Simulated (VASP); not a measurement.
# NdI2 (Fm-3m) in VASP: a series of runs

One crystal, NdI2, is run at these levels: PBEsol; tasks: single point.

Program: VASP 6.6.1. These are calculated values, not measurements. Logs are shortened: lines on timing, memory, paths and dates and some standing lists are left out, and cuts for length are marked.

## (1) The crystal as given

The structure is cubic, space group Fm-3m (No. 225). The conventional cell has a = 7.579 Å, b = 7.579 Å, c = 7.579 Å, α = 90.00°, β = 90.00°, γ = 90.00°. Nd (site symmetry m-3m) is surrounded by 8 I at 3.28 Å. I (site symmetry -43m) has 4 Nd at 3.28 Å as nearest neighbours.

The cell comes from a database or a generator and needn't be the stable form of this composition.

## (2) Single point, PBEsol, collinear spin, typed start

The input, INCAR:

```
SYSTEM = NdI2
PREC = Accurate
ENCUT = 520
EDIFF = 1E-6
ISMEAR = 0
SIGMA = 0.05
LREAL = .False.
LASPH = .True.
NELM = 150
ALGO = Normal
ISIF = 2
LWAVE = .False.
LCHARG = .False.
ISPIN = 2
MAGMOM = 3 0 0
LORBIT = 11
LMAXMIX = 6
GGA = PS
NBANDS = 25
```

The input, KPOINTS:

```
Automatic mesh
0
Gamma
  8 8 8
  0 0 0
```

The input, POSCAR:

```
NdI2
1.0
    0.0000000000      3.7893495799      3.7893495799
    3.7893495799      0.0000000000      3.7893495799
    3.7893495799      3.7893495799      0.0000000000
Nd I
1 2
Direct
    0.0000000000      0.0000000000      0.0000000000
    0.2500000000      0.2500000000      0.2500000000
    0.7500000000      0.7500000000      0.7500000000
```

Potentials or basis: VASP PAW PBE potentials, release 64 (Nd, I).

Launch:

```sh
> cat potpaw_PBE.64/Nd/POTCAR potpaw_PBE.64/I/POTCAR > POTCAR
> mpirun -np 1 vasp_std > vasp.out
```

OUTCAR:

```text
SYSTEM = NdI2
   PREC = Accurate
   ENCUT = 520
   EDIFF = 1E-6
   ISMEAR = 0
   LREAL = .False.
   LASPH = .True.
   NELM = 150
   ISIF = 2
   ISPIN = 2
   LORBIT = 11
   GGA = PS

 ion  position               nearest neighbor table
   1  0.000  0.000  0.000-   2 3.28   3 3.28   3 3.28   3 3.28   3 3.28   2 3.28   2 3.28   2 3.28

   2  0.250  0.250  0.250-   1 3.28   1 3.28   1 3.28   1 3.28
   3  0.750  0.750  0.750-   1 3.28   1 3.28   1 3.28   1 3.28

  LATTYP: Found a face centered cubic cell.
 ALAT       =     7.5786991598

  Lattice vectors:

 A1 = (   0.0000000000,   3.7893495799,   3.7893495799)
 A2 = (   3.7893495799,   0.0000000000,   3.7893495799)
 A3 = (   3.7893495799,   3.7893495799,   0.0000000000)

Analysis of symmetry for initial positions (statically):
[... 5 lines left out ...]
 face centered cubic supercell.

 Subroutine GETGRP returns: Found 48 space group operations
 (whereof 48 operations were pure point group operations)
 out of a pool of 48 trial point group operations.

The static configuration has the point symmetry O_h .

Analysis of symmetry for dynamics (positions and initial velocities):
[... 5 lines left out ...]
 face centered cubic supercell.

 Subroutine GETGRP returns: Found 48 space group operations
 (whereof 48 operations were pure point group operations)
 out of a pool of 48 trial point group operations.

The dynamic configuration has the point symmetry O_h .

Analysis of structural, dynamic, and magnetic symmetry:
=====================================================================
 Subroutine PRICEL returns:
 Original cell was already a primitive cell.

 Routine SETGRP: Setting up the symmetry group for a
 face centered cubic supercell.

 Subroutine GETGRP returns: Found 48 space group operations
 (whereof 48 operations were pure point group operations)
 out of a pool of 48 trial point group operations.

The overall configuration has the point symmetry O_h .

 Subroutine INISYM returns: Found 48 space group operations
 (whereof 48 operations are pure point group operations),
 and found     1 'primitive' translations

----------------------------------------------------------------------------------------

                                     Primitive cell

  volume of cell :     108.8238

  direct lattice vectors                    reciprocal lattice vectors
     0.000000000  3.789349580  3.789349580    -0.131948766  0.131948766  0.131948766
     3.789349580  0.000000000  3.789349580     0.131948766 -0.131948766  0.131948766
     3.789349580  3.789349580  0.000000000     0.131948766  0.131948766 -0.131948766

  length of vectors
     5.358949568  5.358949568  5.358949568     0.228541966  0.228541966  0.228541966

  position of ions in fractional coordinates (direct lattice)
     0.000000000  0.000000000  0.000000000
     0.250000000  0.250000000  0.250000000
     0.750000000  0.750000000  0.750000000

  ion indices of the primitive-cell ions
   primitive index   ion index
                 1           1
                 2           2
                 3           3

----------------------------------------------------------------------------------------

 KPOINTS: Automatic mesh

Automatic generation of k-mesh.
 Grid dimensions read from file:
 generate k-points for:    8    8    8

 Generating k-lattice:

  Cartesian coordinates                     Fractional coordinates (reciprocal lattice)
    -0.016493596  0.016493596  0.016493596     0.125000000  0.000000000  0.000000000
     0.016493596 -0.016493596  0.016493596     0.000000000  0.125000000  0.000000000
     0.016493596  0.016493596 -0.016493596     0.000000000  0.000000000  0.125000000

  Length of vectors
     0.028567746  0.028567746  0.028567746

  Shift w.r.t. Gamma in fractional coordinates (k-lattice)
     0.000000000  0.000000000  0.000000000

 Subroutine IBZKPT returns following result:
 ===========================================

 Found     29 irreducible k-points:

 Following reciprocal coordinates:
            Coordinates               Weight
  0.000000  0.000000  0.000000      1.000000
  0.125000  0.000000  0.000000      8.000000
  0.250000  0.000000  0.000000      8.000000
  0.375000  0.000000  0.000000      8.000000
  0.500000  0.000000  0.000000      4.000000
  0.125000  0.125000  0.000000      6.000000
[... 16 lines left out ...]
  0.500000  0.250000  0.125000     48.000000
 -0.375000  0.250000  0.125000     24.000000
 [... further k-points ...]
   k-points           NKPTS =     29   k-points in BZ     NKDIM =     29   number of bands    NBANDS=     25
   number of dos      NEDOS =    301   number of ions     NIONS =      3
   total plane-waves  NPLWV =  64000
   dimension x,y,z NGX =    40 NGY =   40 NGZ =   40
   dimension x,y,z NGXF=    80 NGYF=   80 NGZF=   80
   ions per type =               1   2
   NGX,Y,Z   is equivalent  to a cutoff of  12.41, 12.41, 12.41 a.u.
   NGXF,Y,Z  is equivalent  to a cutoff of  24.82, 24.82, 24.82 a.u.
 SYSTEM =  NdI2
   PREC   = accura    normal or accurate (medium, high low for compatibility)
   ISTART =      0    job   : 0-new  1-cont  2-samecut
   ICHARG =      2    charge: 1-file 2-atom 10-const
   ISPIN  =      2    spin polarized calculation?
   LNONCOLLINEAR =      F non collinear calculations
   LSORBIT =      F    spin-orbit coupling
   LASPH  =      T    aspherical Exc in radial PAW
   ENCUT  =  520.0 eV  38.22 Ry    6.18 a.u.   9.96  9.96  9.96*2*pi/ulx,y,z
   NELM   =    150;   NELMIN=  2; NELMDL= -5     # of ELM steps
   EDIFF  = 0.1E-05   stopping-criterion for ELM
   LREAL  =      F    real-space projection
   EDIFFG = 0.1E-04   stopping-criterion for IOM
   NSW    =      0    number of steps for IOM
   IBRION =     -1    ionic relax: 0-MD 1-quasi-New 2-CG
   NFREE  =      0    steps in history (QN), initial steepest desc. (CG)
   ISIF   =      2    stress and relaxation
   ISYM   =      2    0-nonsym 1-usesym 2-fastsym
   POTIM  = 0.5000    time-step for ionic-motion
   TEBEG  =    0.0;   TEEND  =   0.0 temperature during run
   PSTRESS=    0.0 pullay stress
   NELECT =      28.0000    total number of electrons
   NUPDOWN=      -1.0000    fix difference up-down
   EMIN   =  10.00;   EMAX   =-10.00  energy-range for DOS
   EFERMI =   0.00;   METHOD = LEGACY
   ISMEAR =     0;   SIGMA  =   0.05  broadening in eV -4-tet -1-fermi 0-gaus
   EFERMI_NEDOS =   21; number of points for ismear=-14 and -15
   IALGO  =     38    algorithm
   IMIX   =      4    mixing-type and parameters
     AMIX     =   0.40;   BMIX     =  1.00
     AMIX_MAG =   1.60;   BMIX_MAG =  1.00
  volume/ion in A,a.u.               =      36.27       244.79
  Fermi-wavevector in a.u.,A,eV,Ry     =   1.041245  1.967667 14.751310  1.084191
  Thomas-Fermi vector in A             =   2.175857
   LORBIT       =     11    0 simple, 1 ext, 2 COOP (PROOUT), +10 PAW based schemes
   GGA     = PS    functional components
   LHFCALC =     F    Hartree Fock is set to
   AEXX    =    0.0000 exact exchange contribution
   IVDW    =     0    specifies the selected vdW correction
   LEPSILON=     F    determine dielectric tensor
   LRPA    =     F    only Hartree local field effects (RPA)
 spin polarized calculation
 Gauss-broadening in eV      SIGMA  =   0.05
  energy-cutoff  :      520.00
  volume of cell :      108.82
 maximum number of plane-waves:      2954
   NGX = 19   NGY = 19   NGZ = 19

 number of electron      28.0000008 magnetization       3.9917867

 Free energy of the ion-electron system (eV)
  ---------------------------------------------------
  ext. energy  EPLUGINS =         0.00000000
  ---------------------------------------------------
  free energy    TOTEN  =       -14.36955503 eV

  energy without entropy =      -14.35793023  energy(sigma->0) =      -14.36374263

 E-fermi :   6.3408     XC(G=0):  -9.0201

 val. band max:        6.3199017857   @ k =  -0.2500   0.1250   0.0000
 cond. band min:       6.3438852366   @ k =   0.1250   0.0000   0.0000
 fundamental gap:      0.0239834509
 Fermi energy:         6.3407626702

 spin component 1

 k-point     1 :       0.0000    0.0000    0.0000
  band No.  band energies     occupation
      1     -31.7747      1.00000
      2     -13.2092      1.00000
      3     -13.2092      1.00000
      4     -13.2092      1.00000
      5      -8.9690      1.00000
      6      -7.5876      1.00000
[... 17 lines left out ...]
     24       9.0755      0.00000
     25       9.0779      0.00000

 k-point     2 :       0.1250    0.0000    0.0000
  band No.  band energies     occupation
      1     -31.7745      1.00000
      2     -13.2286      1.00000
      3     -13.2107      1.00000
      4     -13.2107      1.00000
      5      -8.8897      1.00000
      6      -7.6513      1.00000
[... 17 lines left out ...]
     24       9.0064      0.00000
     25       9.0064      0.00000

 k-point     3 :       0.2500    0.0000    0.0000
  band No.  band energies     occupation
      1     -31.7739      1.00000
      2     -13.2735      1.00000
      3     -13.2144      1.00000
      4     -13.2144      1.00000
      5      -8.6901      1.00000
      6      -7.8037      1.00000
[... 552 lines left out ...]
 k-point    23 :       0.5000    0.2500    0.1250
  band No.  band energies     occupation
      1     -31.7731      1.00000
      2     -13.3087      1.00000
      3     -13.2492      1.00000
      4     -13.2231      1.00000
      5      -8.3456      1.00000
      6      -8.0245      1.00000
[... 17 lines left out ...]
     24       9.0563      0.00000
     25      10.2450      0.00000

 k-point    24 :      -0.3750    0.2500    0.1250
  band No.  band energies     occupation
      1     -31.7729      1.00000
      2     -13.3151      1.00000
      3     -13.2572      1.00000
      4     -13.2250      1.00000
      5      -8.2441      1.00000
      6      -8.0951      1.00000
[... 17 lines left out ...]
     24       8.9676      0.00000
     25      10.2187      0.00000

 [... further k-points ...]

 spin component 2

 k-point     1 :       0.0000    0.0000    0.0000
  band No.  band energies     occupation
      1     -30.0822      1.00000
      2     -11.9107      1.00000
      3     -11.9107      1.00000
      4     -11.9107      1.00000
      5      -8.9510      1.00000
      6      -7.6043      1.00000
[... 17 lines left out ...]
     24       9.4708      0.00000
     25       9.4709      0.00000

 k-point     2 :       0.1250    0.0000    0.0000
  band No.  band energies     occupation
      1     -30.0820      1.00000
      2     -11.9426      1.00000
      3     -11.9127      1.00000
      4     -11.9127      1.00000
      5      -8.8607      1.00000
      6      -7.6658      1.00000
[... 17 lines left out ...]
     24       9.4584      0.00000
     25       9.4584      0.00000

 k-point     3 :       0.2500    0.0000    0.0000
  band No.  band energies     occupation
      1     -30.0812      1.00000
      2     -12.0135      1.00000
      3     -11.9175      1.00000
      4     -11.9175      1.00000
      5      -8.6446      1.00000
      6      -7.8067      1.00000
[... 552 lines left out ...]
 k-point    23 :       0.5000    0.2500    0.1250
  band No.  band energies     occupation
      1     -30.0801      1.00000
      2     -12.0667      1.00000
      3     -11.9714      1.00000
      4     -11.9290      1.00000
      5      -8.2897      1.00000
      6      -8.0004      1.00000
[... 17 lines left out ...]
     24       9.6894      0.00000
     25      10.5629      0.00000

 k-point    24 :      -0.3750    0.2500    0.1250
  band No.  band energies     occupation
      1     -30.0799      1.00000
      2     -12.0746      1.00000
      3     -11.9848      1.00000
      4     -11.9314      1.00000
      5      -8.2175      1.00000
      6      -8.0340      1.00000
[... 17 lines left out ...]
     24       9.5731      0.00000
     25      10.5280      0.00000

 [... further k-points ...]
[... 5 lines left out ...]
  --------------------------------------------------------------------------------------
  -------------------------------------------------------------------------------------
  Total        1.2029319      1.2029319      1.2029319      0.0000000      0.0000000     -0.0000000
  in kB       17.7103692     17.7103692     17.7103692      0.0000000      0.0000000     -0.0000000
  external PRESSURE =      17.7103692 kB  Pullay stress =       0.0000000 kB

 VOLUME and BASIS-vectors are now :
 -----------------------------------------------------------------------------
  energy-cutoff  :      520.00
  volume of cell :      108.82
      direct lattice vectors                 reciprocal lattice vectors
     0.000000000  3.789349580  3.789349580    -0.131948766  0.131948766  0.131948766
     3.789349580  0.000000000  3.789349580     0.131948766 -0.131948766  0.131948766
     3.789349580  3.789349580  0.000000000     0.131948766  0.131948766 -0.131948766

 POSITION                                       TOTAL-FORCE (eV/Angst)
 -----------------------------------------------------------------------------------
      0.00000      0.00000      0.00000        -0.000000      0.000000     -0.000000
      1.89467      1.89467      1.89467         0.000000      0.000000      0.000000
      5.68402      5.68402      5.68402        -0.000000     -0.000000     -0.000000
 -----------------------------------------------------------------------------------
    total drift:                               -0.000000      0.000000      0.000000

  FREE ENERGIE OF THE ION-ELECTRON SYSTEM (eV)
  ---------------------------------------------------
  free  energy   TOTEN  =       -14.3695550332 eV

  energy  without entropy=      -14.3579302300  energy(sigma->0) =      -14.36374263

 total charge

# of ion       s       p       d       f       tot
--------------------------------------------------
    1        1.977   5.494   0.311   3.562  11.345
    2        1.501   2.827   0.025   0.000   4.352
    3        1.501   2.827   0.025   0.000   4.352
--------------------------------------------------
tot          4.978  11.148   0.360   3.562  20.048

 magnetization (x)

# of ion       s       p       d       f       tot
--------------------------------------------------
    1       -0.006  -0.127   0.086   3.517   3.470
    2       -0.003  -0.033   0.012   0.000  -0.024
    3       -0.003  -0.033   0.012   0.000  -0.024
--------------------------------------------------
tot         -0.011  -0.192   0.110   3.517   3.423
```

Run time: 2.5 min. Hardware: 1 thread of Intel Xeon Platinum 8375C at 2.90GHz (Ice Lake), shared host; peak memory 0.37 GiB.

What came out:

```yaml
Free_energy: -14.3696 eV
Pressure: 1.8 GPa
Band_gap_on_the_k_mesh: none (metal or under the smearing width)
Net_moment: 3.99 μB per cell
Site_moments: Nd +3.47; I -0.02 μB
Valence_electrons_inside_the_program's_atomic_spheres: Nd 11.35; I 4.35
```

Caveat: the magnetic or orbital state may not be the lowest; the PAW data sets were made with another functional, which shifts forces and pressure a little; spin-orbit coupling is left out, which moves the levels of the heavy elements; without U or exact exchange the f levels are misplaced, which can shift volumes. The state reached can hang on the start; a lower one may exist.

## (3) Single point, PBEsol, collinear spin, typed start

This run uses another cell than the first one, of 36.83 Å³/atom, 1.015 times its volume.

The input, INCAR:

```
ALGO = Normal
EDIFF = 1E-6
ENCUT = 520
GGA = PS
ISIF = 2
ISMEAR = 0
ISPIN = 2
LASPH = T
LCHARG = F
LMAXMIX = 6
LORBIT = 11
LREAL = F
LWAVE = F
MAGMOM = 4.13 0 0
NBANDS = 25
NELM = 150
PREC = Accurate
SIGMA = 0.05
```

The input, KPOINTS:

```
k-points
0
Gamma
  8 8 8
```

The input, POSCAR:

```
NdI2
1.0
    0.0000000000      3.8085571889      3.8085571889
    3.8085571889      0.0000000000      3.8085571889
    3.8085571889      3.8085571889      0.0000000000
Nd I
1 2
Direct
    0.0000000000      0.0000000000      0.0000000000
    0.2500000000      0.2500000000      0.2500000000
    0.7500000000      0.7500000000      0.7500000000
```

Potentials or basis: VASP PAW PBE potentials, release 64 (Nd, I).

Launch:

```sh
> cat potpaw_PBE.64/Nd/POTCAR potpaw_PBE.64/I/POTCAR > POTCAR
> mpirun -np 1 vasp_std > vasp.out
```

Wall time 2.4 min (1 thread of Intel Xeon Platinum 8375C at 2.90GHz (Ice Lake), shared host); peak memory 0.37 GiB.

It converged, with:

| Property | Result |
| --- | --- |
| Free energy | -14.3847 eV |
| Pressure | 0.8 GPa |
| Band gap on the k mesh | none (metal or under the smearing width) |
| Net moment | 3.99 μB per cell |
| Site moments | Nd +3.48; I -0.02 μB |
| Valence electrons inside the program's atomic spheres | Nd 11.34; I 4.35 |

Levels at points of the mesh, in eV from the Fermi level:
Spin up:
| k point | band 13 | band 14 | band 15 | band 16 | band 17 | band 18 | band 19 | band 20 |
| --- | --- | --- | --- | --- | --- | --- | --- | --- |
| (0.00, 0.00, 0.00) | -0.42 | -0.42 | -0.42 | -0.11 | -0.11 | 0.19 | 0.19 | 0.19 |
| (0.50, 0.00, 0.00) | -0.41 | -0.41 | -0.41 | -0.04 | 0.09 | 0.09 | 0.39 | 0.43 |
| (0.50, 0.50, 0.00) | -0.53 | -0.49 | -0.39 | -0.39 | 0.03 | 0.03 | 0.06 | 0.54 |
Spin down:
```
           k point  band 9  band 10  band 11  band 12  band 13  band 14  band 15  band 16
(0.00, 0.00, 0.00)   -5.89    -3.37    -3.37    -3.37     0.40     0.40     1.26     2.00
(0.50, 0.00, 0.00)   -5.01    -4.76    -4.46    -4.46     1.02     1.02     1.61     2.03
(0.50, 0.50, 0.00)   -5.56    -3.52    -3.52    -2.81    -0.02     1.75     1.85     1.97
```

Caveat: the magnetic or orbital state may not be the lowest; the PAW data sets were made with another functional, which shifts forces and pressure a little; spin-orbit coupling is left out, which moves the levels of the heavy elements; without U or exact exchange the f levels are misplaced, which can shift volumes.
